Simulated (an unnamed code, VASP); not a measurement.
# Cross-check of Al2Zn (Al-Zn-Al stack, (111) layers) between VASP and the unnamed code

Aim: how closely do two programs agree when they are given the same cell, functional and k mesh? The structure shown is the end of the unnamed-code relaxation below.

Calculated with the unnamed code; plane waves, with VASP 6.6.1 beside it; PBEsol.

## (1) The structure

The cell holds 3 atoms: 2 Al and 1 Zn. Cell: a = 2.741 Å, b = 2.741 Å, c = 32.866 Å, α = 90.0°, β = 90.0°, γ = 120.0°. It derives from Al2Zn. Vacuum lies along c.

## (2) the unnamed code: relaxation, PBEsol

The unnamed code runs on its default PAW (the set named soft_2) files.

This run makes the geometry at which the two programs are then compared.

File input.yaml:

```yaml
crystal:
  lattice:
    - [2.7410718305, 0.0, 0.0]
    - [-1.3705359153, 2.3738378388, 0.0]
    - [0.0, 0.0, 32.8662397607]
  atoms:
    - { symbol: Al, position: [0.0, 0.0, 0.166292307] }
    - { symbol: Zn, position: [0.3333333333, 0.6666666667, 0.2363081404] }
    - { symbol: Al, position: [0.6666666667, 0.3333333333, 0.3063239739] }
  periodic: [true, true, false]
kpoints:
  mp_grid: { grid: [12, 12, 1] }
hamiltonian:
  xc: pbesol
scf:
  occupations: { method: methfessel_paxton, width: 0.2 }
output:
  forces: true
  stress: true
  eigenvalues: true
relax:
  adjacent_minimum: "off"
  f_tol: 0.001
  max_steps: 60
  cell: { stress_2d_tol: 0.002 }
```

Launch:

```
dft run input.yaml --threads 4 --pin off --max-ram 16384MiB --backend cpu --events-out ev --progress --plain --runs-dir out
```

Numbers of over 12 decimals in the logs are rounded to 6 here.

The log of the run:

```text
Engine: dft, aarch64-unknown-linux-gnu
Pseudopotentials: kind: paw
Pseudopotential: Al, paw, valence charge 3, recommended cutoff 420 eV (normal), Al.paw
Pseudopotential: Zn, paw, valence charge 12, recommended cutoff 420 eV (normal), Zn.paw
Functional definition: PBEsol
  exchange = pbesol_x
  correlation = pbesol_c
Crystal: 3 atoms, lattice volume = 213.856 Å³
Basis set: ecut = 420 eV, 4171 PW (Γ), exchange–correlation on 40×40×450 points (8 copies of the dense FFT grid, shifted against one another)
Bands: 13, of which v1, the nominal top of the filled ones, is band 9 counted from 1 (8 counted from 0)
Symmetry: 12 space group operations
Space group: P-3m1 (ITA 164), of the structure as read, at distance tolerance 6.0e-5 Å
k-points: 19 of 144
Non-local potential: Al, projectors of the file, l = 0: 2, l = 1: 2, l = 2: 1
Non-local potential: Zn, projectors of the file, l = 0: 2, l = 1: 2, l = 2: 3, l = 3: 1
PAW form: soft (Blöchl's): semilocal exchange-correlation on the pseudo side does not see the compensation charge
PAW frozen core: Al, regenerated for the run's functional, and the local potential with it (the file was generated under x = pbe(κ = 0.804, μ = 0.219515), c = pbe(β = 0.066725))
PAW frozen core: Zn, regenerated for the run's functional, and the local potential with it (the file was generated under x = pbe(κ = 0.804, μ = 0.219515), c = pbe(β = 0.066725))
PAW one-centre angular grid: Al, 110 points (default); XC on 64 Gauss nodes
PAW one-centre angular grid: Zn, 590 points (default); XC on 64 Gauss nodes
Initial density: superposition of atomic densities (neutral atoms: chi_scale 0, normalization atom), corrected by the library's trained network
Initial wavefunctions: pseudopotential atomic-orbital guess
Functional: x = pbesol(κ = 0.804, μ = 0.123457), c = pbesol(β = 0.046)
SCF iter   1: F=—  HF=-4329.244483 eV  |F-HF|=—  |Δ(HF+E_count)|=         —  Δρ=2.12e-3  dr2=1.20e-1  ethr=1.77e-3  ⟨swp⟩=12.4  Hψ=2643  notcnv=0
preconditioner: auto → LDOS  [insulator: Δε(μ)=0.128 eV  Ē_g=9.177 eV  σ=0.200 eV  W_gap=0.51  n_scr=18 (ndim 8)  ℏωp=10.8 eV  f_vac=0.711  D(μ)=1.08/eV (n_scr^D=10)  ε∞_Penn≈2.4  β→1.0]
SCF iter   2: F=—  HF=-4329.234773 eV  |F-HF|=—  |Δ(HF+E_count)|=   9.71e-3  S|Δr|=    0.00e0  Δρ=1.64e-3  dr2=3.76e-2  ethr=6.64e-4  ⟨swp⟩=1.8  Hψ=458  notcnv=0
SCF iter   3: F=—  HF=-4329.229531 eV  |F-HF|=—  |Δ(HF+E_count)|=   5.24e-3  S|Δr|=    0.00e0  Δρ=3.82e-4  dr2=1.39e-3  ethr=2.09e-4  ⟨swp⟩=2.5  Hψ=386  notcnv=0
SCF iter   4: F=—  HF=-4329.229582 eV  |F-HF|=—  |Δ(HF+E_count)|=   5.10e-5  S|Δr|=    0.00e0  Δρ=7.69e-5  dr2=4.00e-5  ethr=7.72e-6  ⟨swp⟩=2.8  Hψ=479  notcnv=0
SCF iter   5: F=—  HF=-4329.229599 eV  |F-HF|=—  |Δ(HF+E_count)|=   1.64e-5  S|Δr|=    0.00e0  Δρ=1.09e-4  dr2=1.60e-5  ethr=2.22e-7  ⟨swp⟩=3.2  Hψ=580  notcnv=0
SCF iter   6: F=—  HF=-4329.229594 eV  |F-HF|=—  |Δ(HF+E_count)|=   4.35e-6  S|Δr|=    0.00e0  Δρ=7.71e-6  dr2=1.36e-7  ethr=8.89e-8  ⟨swp⟩=2.4  Hψ=401  notcnv=0
iter 7 did not close the SCF: its close was put off until two iterations running show no level that it waits for move by more than its bar (scf_convergence_deferred on its scf_iter line)
SCF iter   7: F=-4329.229595 eV  HF=-4329.229595 eV  |F-HF|=6.74e-8  |Δ(HF+E_count)|=   4.06e-7  S|Δr|=    0.00e0  Δρ=3.12e-6  dr2=1.21e-8  ethr=5.56e-10  ⟨swp⟩=12.9  Hψ=2020  notcnv=0
iter 8 did not close the SCF: its close was put off until two iterations running show no level that it waits for move by more than its bar (scf_convergence_deferred on its scf_iter line)
SCF iter   8: F=-4329.229595 eV  HF=-4329.229595 eV  |F-HF|=1.27e-8  |Δ(HF+E_count)|=   6.36e-8  S|Δr|=    0.00e0  Δρ=1.09e-6  dr2=1.45e-9  ethr=6.75e-11  ⟨swp⟩=3.7  Hψ=1078  notcnv=0
[...]
SCF 1 converged in 9 iterations: F = -4329.229595 eV  dr2 = 8.64e-11
  greatest PAW one-centre occupation: 0.980 electrons in one spin orbital (limit 2), on the Zn atom at site 1 (counted from 0), in its partial waves of l = 2
relax step   1: F+E_penalty+E_count = -4329.22959471 eV  Δ(F+E_penalty+E_count) = +0.000e0 eV  max|allowed force component| = 7.169e-4 eV/Å  Δτ_max = 0.0000 Å  P = +0.000 N/m  Ω = 213.856 Å³  fix = [c, alpha, beta]  reactions: c +0.000 N/m  (9 SCF iters, dr2 threshold 1.00e-7 eV, accepted)
Initial density: handed on by an earlier stage of this run
Initial wavefunctions: pseudopotential atomic-orbital guess (no wavefunctions were taken with the density)
[...]
SCF iter   1: F=—  HF=-4329.229593 eV  |F-HF|=—  |Δ(HF+E_count)|=         —  Δρ=1.09e-6  dr2=6.29e-9  ethr=5.36e-6  ⟨swp⟩=4.0  Hψ=3481  notcnv=0
eigensolver tolerance schedule: the retry pair's looser diagonalisation over-reported the residual by 153541.58 of it (diagonalisation noise at an unbounded share of the residual, at the tolerance the schedule requests for it); recorded, not acted on — ethr = c·dr2/N_el stays at c = 1.0e-1
preconditioner: auto → LDOS  [metal: Δε(μ)=0.061 eV  Ē_g=8.996 eV  σ=0.200 eV  W_gap=0.25  n_scr=18 (ndim 8)  ℏωp=10.8 eV  f_vac=0.711  D(μ)=1.27/eV (n_scr^D=10)  β→1.0]
SCF iter   2: F=—  HF=-4329.229595 eV  |F-HF|=—  |Δ(HF+E_count)|=   1.33e-6  S|Δr|=    0.00e0  Δρ=9.76e-7  dr2=4.55e-9  ethr=3.49e-11  ⟨swp⟩=6.6  Hψ=1181  notcnv=0
SCF iter   3: F=—  HF=-4329.229595 eV  |F-HF|=—  |Δ(HF+E_count)|=   5.46e-9  S|Δr|=    0.00e0  Δρ=6.00e-7  dr2=1.52e-9  ethr=2.53e-11  ⟨swp⟩=2.0  Hψ=389  notcnv=0
SCF iter   4: F=—  HF=-4329.229595 eV  |F-HF|=—  |Δ(HF+E_count)|=  4.79e-10  S|Δr|=    0.00e0  Δρ=4.03e-7  dr2=8.13e-10  ethr=8.43e-12  ⟨swp⟩=2.7  Hψ=416  notcnv=0
SCF iter   5: F=—  HF=-4329.229595 eV  |F-HF|=—  |Δ(HF+E_count)|=  2.69e-10  S|Δr|=    0.00e0  Δρ=2.51e-7  dr2=3.41e-10  ethr=4.52e-12  ⟨swp⟩=1.1  Hψ=256  notcnv=0
SCF iter   6: F=—  HF=-4329.229595 eV  |F-HF|=—  |Δ(HF+E_count)|=  8.19e-12  S|Δr|=    0.00e0  Δρ=2.31e-7  dr2=2.71e-10  ethr=1.90e-12  ⟨swp⟩=1.3  Hψ=285  notcnv=0
SCF iter   7: F=—  HF=-4329.229595 eV  |F-HF|=—  |Δ(HF+E_count)|=  2.73e-12  S|Δr|=    0.00e0  Δρ=8.33e-8  dr2=3.18e-11  ethr=1.50e-12  ⟨swp⟩=2.1  Hψ=353  notcnv=0
SCF iter   8: F=—  HF=-4329.229595 eV  |F-HF|=—  |Δ(HF+E_count)|=  2.09e-11  S|Δr|=    0.00e0  Δρ=2.03e-8  dr2=2.13e-12  ethr=1.77e-13 (applied; sched 1.00e-12)  ⟨swp⟩=2.5  Hψ=472  notcnv=0
SCF iter   9: F=—  HF=-4329.229595 eV  |F-HF|=—  |Δ(HF+E_count)|=  1.27e-11  S|Δr|=    0.00e0  Δρ=7.19e-9  dr2=4.33e-13  ethr=1.18e-14 (applied; sched 1.00e-12)  ⟨swp⟩=2.8  Hψ=487  notcnv=0
SCF iter  10: F=-4329.229595 eV  HF=-4329.229595 eV  |F-HF|=1.73e-11  |Δ(HF+E_count)|=  1.91e-11  S|Δr|=    0.00e0  Δρ=6.33e-10  dr2=1.47e-15  ethr=1.00e-12  ⟨swp⟩=6.2  Hψ=1567  notcnv=0
SCF 2 converged in 10 iterations: F = -4329.229595 eV  dr2 = 1.47e-15
relax step   2: F+E_penalty+E_count = -4329.22959471 eV  Δ(F+E_penalty+E_count) = -6.003e-11 eV  max|allowed force component| = 7.182e-4 eV/Å  Δτ_max = 0.0000 Å  P = +0.000 N/m  Ω = 213.856 Å³  fix = [c, alpha, beta]  reactions: c +0.000 N/m  stress off target by 3.70e-4 N/m on what of the cell is left free  SCF on the basis re-selected at this cell (its energy is not comparable with the rows above)  (10 SCF iters)
basis re-selected at this cell: Δ(F+E_penalty+E_count) = -6.003e-11 eV, ΔP = +0.000 N/m vs the last step (what re-selecting the basis moved, of the pressure what is left beyond the Pulay correction that the steps carried, after the strain that the cell walked since its last selection, with what the two solves' SCF thresholds leave and, on support functions, any second-order correction that the steps lacked; it is no  [...]
SCF converged after 10 iterations
Stability not checked: this state was not tested for a lower state beside it, because cold or Methfessel-Paxton smearing, or corrected tetrahedra, fill the levels in a way that the test cannot read (fill_not_monotonic; see scf.lower_state_search)
Free energy (F): -4329.229595 eV
Harris-Foulkes:  -4329.229595 eV  (|F-HF|=1.73e-11)
Internal energy: -4329.228141 eV  (E = F + TS)
E sigma→0 (E₀):  -4329.229231 eV
Entropy (-TS):   -0.001454 eV (-0.485 meV/atom)
Fermi energy:    -3.891961 eV
--- Per-component energies (eV) ---
  E_band       = -181.065662
  E_kinetic    = 175.732190
  E_local      = -31639.104960  (includes V_loc(G=0)·N_el)
  E_nonlocal   = 632.263423
  E_hartree    = 15578.523178
  E_xc         = -214.301303
  E_vxc        = -110.490198  (∫ρ·V_xc dr)
  E_paw        = -2696.290903  (= ΣΔE_a)
  E_vpaw       = -396.512129  (= ΣTr[D̂ρ^β])
  E_aug_tail   = -0.000345  (compensation charges beyond the density's cutoff)
  E_ewald      = 13833.114946
  E_core_change = 0.835633  (= ΣΔE_core)
  E_smearing   = -0.001454  (= −TS)
  E_closure    = 0.000000  (closes the sum)
  Σ components = -4329.229595   (vs F -4329.229595, Δ=0.00e0)
--- Forces (eV/Å), atoms counted from 1 ---
  atom   1  Al    -0.00000000    -0.00000000    -0.00071819
  atom   2  Zn     0.00000000     0.00000000     0.00000000
  atom   3  Al     0.00000000     0.00000000     0.00071819
  max |Σ_I F_I| component: 4.63e-18 eV/Å
--- 2D stress c σ (N/m, compression-positive) ---
        0.000370      -0.000000       0.000000
       -0.000000       0.000370       0.000000
        0.000000       0.000000       0.000000
  P = ½ c Tr σ = 0.0004 N/m
--- Band table (eV; the first three rows and the last of 19) ---
  k-point 0: bands = [... 5 lower, -11.2551, -11.2551, -9.8901, -7.0680, -3.1685, -0.9872 (-0.9878°), 0.0038, 0.4545]
  k-point 1: bands = [... 5 lower, -11.2738, -11.2631, -9.7484, -6.8657, -3.0063, -0.8025 (-0.8030°), 0.1854, 0.6383]
  k-point 2: bands = [... 5 lower, -11.2850, -11.2677, -9.2988, -6.2768, -2.5210, -0.2606 (-0.2612°), 0.7300, 1.1801]
  k-point 18: bands = [... 5 lower, -5.8634, -5.4840, -5.4840, -5.4021, -3.9858, -3.9858, -1.3340, -1.2595]
  ° read free of the cell's end (the report's vacuum.weakly_bound_levels)
--- Relaxed structure (1 steps of the walk, 1 accepted, 1 SCFs on fresh bases) ---
  F+E_penalty+E_count = -4329.22959471 eV   max|allowed force component| = 7.182e-4 eV/Å   (the final SCF, on the basis selected at the relaxed cell)
  cell:  # Å, volume = 213.8560 Å³
    - [2.741072, 2.88674899008579e-11, 0.0]
    - [-1.370536, 2.373838, 0.0]
    - [0.0, 0.0, 32.8662397607]
  atoms:
    - { symbol: Al, position: [0.0, 0.0, 0.166292] }
    - { symbol: Zn, position: [0.333333, 0.666667, 0.236308] }
    - { symbol: Al, position: [0.666667, 0.333333, 0.306324] }
```

Elapsed: 3.7 s, on 4 threads of Arm Neoverse V1, shared host; peak memory 0.5 GiB.

## (3) VASP: single point, PBEsol

The same cell, functional, mesh and smearing now go to VASP, with its own data sets.

Lines of VASP's logs that name or quote its potential files are left out.

File INCAR:

```
SYSTEM = Al2Zn
PREC = Accurate
ENCUT = 400
EDIFF = 1E-06
NELM = 120
ISMEAR = 1
SIGMA = 0.2
LREAL = .FALSE.
ALGO = Normal
GGA = PS
NBANDS = 15
LORBIT = 11
LWAVE = .FALSE.
LCHARG = .FALSE.
ISIF = 2
LDIPOL = .TRUE.
IDIPOL = 3
DIPOL = 0.5 0.5 0.236
LVHAR = .TRUE.
LASPH = .TRUE.
GGA_COMPAT = .FALSE.
NELMDL = -8
KPAR = 2
```

File POSCAR:

```
Al2Zn
1.0
    2.7410718305      0.0000000000      0.0000000000
   -1.3705359153      2.3738378388      0.0000000000
    0.0000000000      0.0000000000     32.8662397607
Al Zn
2 1
Direct
    1.0000000000      0.0000000000      0.1662923070
    0.6666666666      0.3333333334      0.3063239739
    0.3333333333      0.6666666667      0.2363081404
```

File KPOINTS:

```
Automatic mesh
0
Gamma
12 12 1
0 0 0
```

Potentials, in the order of the species: Al and Zn (PBE family, release 64).

Launch:

```
mpirun -np 2 vasp_std
```

The log of the run:

```text
[banner, memory and clock lines left out]
running    2 mpi-ranks, on    1 nodes
 distrk:  each k-point on    1 cores,    2 groups
 distr:  one band on    1 cores,    1 groups

 POSCAR found type information on POSCAR AlZn
 POSCAR found :  2 types and       3 ions
|                                                                             |
|               ----> ADVICE to this user running VASP <----                  |
|                                                                             |
|     You enforced a specific xc type in the INCAR file but a different       |
|     [... a line on the potential file left out ...]
|     I HOPE YOU KNOW WHAT YOU ARE DOING!                                     |
|                                                                             |

 LDA part: xc-table for (Slater+PW92), standard interpolation
 POSCAR, INCAR and KPOINTS ok, starting setup
 FFT: planning ... GRIDC
 FFT: planning ... GRID_SOFT
 FFT: planning ... GRID
 WAVECAR not read
 entering main loop
       N       E                     dE             d eps       ncg     rms          rms(c)
DAV:   1     0.613260089270E+02    0.61326E+02   -0.60689E+03   594   0.741E+02
DAV:   2    -0.721790726901E+01   -0.68544E+02   -0.64868E+02   724   0.181E+02
DAV:   3    -0.959170602115E+01   -0.23738E+01   -0.23665E+01   696   0.421E+01
DAV:   4    -0.963855891459E+01   -0.46853E-01   -0.46845E-01   950   0.506E+00
DAV:   5    -0.963930551623E+01   -0.74660E-03   -0.74658E-03   905   0.553E-01
DAV:   6    -0.963933910028E+01   -0.33584E-04   -0.33584E-04   942   0.904E-02
DAV:   7    -0.963934133926E+01   -0.22390E-05   -0.22391E-05   805   0.176E-02
DAV:   8    -0.963934145031E+01   -0.11105E-06   -0.11120E-06   740   0.404E-03    0.427E+00
DAV:   9    -0.913061578695E+01    0.50873E+00   -0.24091E+00   724   0.423E+01    0.365E+00
DAV:  10    -0.905094547370E+01    0.79670E-01   -0.28004E-01   710   0.850E+00    0.196E+00
DAV:  11    -0.900108303285E+01    0.49862E-01   -0.90542E-02   741   0.256E+00    0.357E-01
DAV:  12    -0.899712300461E+01    0.39600E-02   -0.12589E-02   704   0.161E+00    0.120E-01
DAV:  13    -0.899653619793E+01    0.58681E-03   -0.22476E-03   735   0.517E-01    0.821E-02
DAV:  14    -0.899682457085E+01   -0.28837E-03   -0.35505E-04   739   0.195E-01    0.429E-02
[...]
DAV:  18    -0.899753124496E+01   -0.13720E-03   -0.11402E-05   712   0.313E-02    0.775E-03
DAV:  19    -0.899765112376E+01   -0.11988E-03   -0.17310E-05   654   0.226E-02    0.204E-03
DAV:  20    -0.899769364101E+01   -0.42517E-04   -0.16794E-06   502   0.563E-03    0.188E-03
DAV:  21    -0.899772378354E+01   -0.30143E-04   -0.16076E-06   439   0.356E-03    0.547E-04
DAV:  22    -0.899774089101E+01   -0.17107E-04   -0.15115E-06   453   0.253E-03    0.839E-04
DAV:  23    -0.899774736287E+01   -0.64719E-05   -0.23876E-07   488   0.150E-03    0.482E-04
DAV:  24    -0.899774930437E+01   -0.19415E-05   -0.27813E-08   565   0.685E-04    0.372E-04
DAV:  25    -0.899774990537E+01   -0.60100E-06   -0.53213E-09   453   0.850E-04
   1 F= -.89977499E+01 E0= -.89973034E+01  d E =-.133964E-02
```

OUTCAR, selected parts (step 3):

```text
ion  position               nearest neighbor table
   1  0.000  0.000  0.166-   3 2.79   3 2.79   3 2.79
   2  0.667  0.333  0.306-   3 2.79   3 2.79   3 2.79
   3  0.333  0.667  0.236-   1 2.79   1 2.79   1 2.79   2 2.79   2 2.79   2 2.79

  LATTYP: Found a hexagonal cell.
 ALAT       =     2.7410718305
 C/A-ratio  =    11.9902876659

 Subroutine GETGRP returns: Found 12 space group operations
 (whereof  6 operations were pure point group operations)

The static configuration has the point symmetry C_3v.
 The point group associated with its full space group is D_3d.

 Found     19 irreducible k-points:

   k-points           NKPTS =     19   k-points in BZ     NKDIM =     19   number of bands    NBANDS=     15

   dimension x,y,z NGX =    18 NGY =   18 NGZ =  216
   dimension x,y,z NGXF=    36 NGYF=   36 NGZF=  432

   ENCUT  =  400.0 eV  29.40 Ry    5.42 a.u.   4.47  4.47 53.60*2*pi/ulx,y,z

   NELECT =      18.0000    total number of electrons

 k-points in reciprocal lattice and weights: Automatic mesh
   0.00000000  0.00000000  0.00000000       0.007
   0.08333333  0.00000000  0.00000000       0.042
   0.16666667 -0.00000000  0.00000000       0.042
   0.25000000  0.00000000  0.00000000       0.042
   0.33333333 -0.00000000  0.00000000       0.042
   0.41666667 -0.00000000  0.00000000       0.042
   0.50000000  0.00000000  0.00000000       0.021
   0.08333333  0.08333333  0.00000000       0.042
   0.16666667  0.08333333  0.00000000       0.083
[...]
0.33333333  0.25000000  0.00000000       0.083
   0.33333333  0.33333333  0.00000000       0.014

 dipolmoment           0.000000      0.000000      0.000007 electrons x Angstroem

 average (electrostatic) potential at core
       1 -81.8966       2 -81.8966       3 -41.3635

 E-fermi :  -1.5339

 k-point     1 :       0.0000    0.0000    0.0000
  band No.  band energies     occupation
    ...
      5      -9.2973      2.00000
      6      -8.9209      2.00000
      7      -8.9209      2.00000
      8      -7.5413      2.00000
      9      -4.7158      2.00000
     10      -0.8154     -0.00000
     11       1.3696     -0.00000
     12       2.2531     -0.00000
     13       2.5398      0.00000
     14       2.5750      0.00000
    ...

 k-point     2 :       0.0833    0.0000    0.0000
  band No.  band energies     occupation
    ...
      5      -9.2563      2.00000
      6      -8.9391      2.00000
      7      -8.9290      2.00000
      8      -7.3992      2.00000
      9      -4.5137      2.00000
     10      -0.6529     -0.00000
     11       1.5543     -0.00000
     12       2.4367     -0.00000
     13       2.7228      0.00000
     14       2.7597      0.00000
    ...

 k-point     3 :       0.1667   -0.0000    0.0000
  band No.  band energies     occupation
    ...
      5      -9.1425      2.00000
      6      -8.9507      2.00000
      7      -8.9309      2.00000
      8      -6.9483      2.00000
      9      -3.9249      2.00000
     10      -0.1666     -0.00000
     11       2.0963     -0.00000
     12       2.9874      0.00000
     13       3.2717      0.00000
     14       3.3103      0.00000
    ...

  Total       -0.0012254     -0.0012254     -0.0311402      0.0000000      0.0000000     -0.0000000
  in kB       -0.0091802     -0.0091802     -0.2332974      0.0000000      0.0000000     -0.0000000
  external PRESSURE =      -0.0838859 kB  Pullay stress =       0.0000000 kB

  energy-cutoff  :      400.00
  volume of cell :      213.86
      direct lattice vectors                 reciprocal lattice vectors
     2.741071831  0.000000000  0.000000000     0.364820793  0.210629383  0.000000000
    -1.370535915  2.373837839  0.000000000     0.000000000  0.421258767  0.000000000
     0.000000000  0.000000000 32.866239761     0.000000000  0.000000000  0.030426359

 POSITION                                       TOTAL-FORCE (eV/Angst)
 -----------------------------------------------------------------------------------
      0.00000      0.00000      5.46540         0.000000     -0.000000     -0.007000
      1.37054      0.79128     10.06772        -0.000000      0.000000      0.007000
     -0.00000      1.58256      7.76656         0.000000     -0.000000     -0.000000
 -----------------------------------------------------------------------------------
    total drift:                                0.000000      0.000000     -0.000049

  FREE ENERGIE OF THE ION-ELECTRON SYSTEM (eV)
  ---------------------------------------------------
  free  energy   TOTEN  =        -8.9977499054 eV

  energy  without entropy=       -8.9964102639  energy(sigma->0) =       -8.99730336

 vacuum level on the upper side and lower side of the slab         2.355         2.355

 total charge
# of ion       s       p       d       tot
------------------------------------------
    1        0.447   0.336   0.000   0.783
    2        0.447   0.336   0.000   0.783
    3        0.626   0.479   9.719  10.825
--------------------------------------------------
tot          1.520   1.152   9.719  12.391

[... 3 further parts left out ...]
```

The run ends at a pressure of -0.01 GPa, with forces up to 0.007 eV/Å.

## (4) Side by side

Known differences besides the potentials themselves: the unnamed code cuts the interaction across the vacuum, VASP repeats the sheet with a dipole correction (LDIPOL); the cutoff is 420 eV in the unnamed code and 400 eV in VASP; the unnamed code makes its cores anew for this functional, VASP keeps those of its PBE data sets. Total energies have different zeros and are not compared.

The largest component of a force difference here is 6 meV/Å. Where the cell holds vacuum, a pressure given here is an average over it and none of the material.

## (5) Summary of results

- r.m.s. force difference (single point, PBEsol): 3.0 meV/Å

**Reading.** The r.m.s. force difference is 3.0 meV/Å (single point, PBEsol), within the 12 meV/Å picked in this series as the mark of a large difference. Such differences can come from data sets, numerical settings and the points named under the comparisons, not from the functional's error against experiment.

[Lines on the potential files, build, host, timing and source positions are cut from VASP's logs without a mark.]

[Logs are printed without paths, hosts, clocks, repeated set-up lines and the standing remarks that a program may print on its own settings, such as how far it seeks lower states.]

[Hosts, paths, dates, database ids (printed as entryN), source tags and the programs' standing remarks are cut or masked in the printed files.]

[VASP runs that did not converge can be left out without a line of their own.]
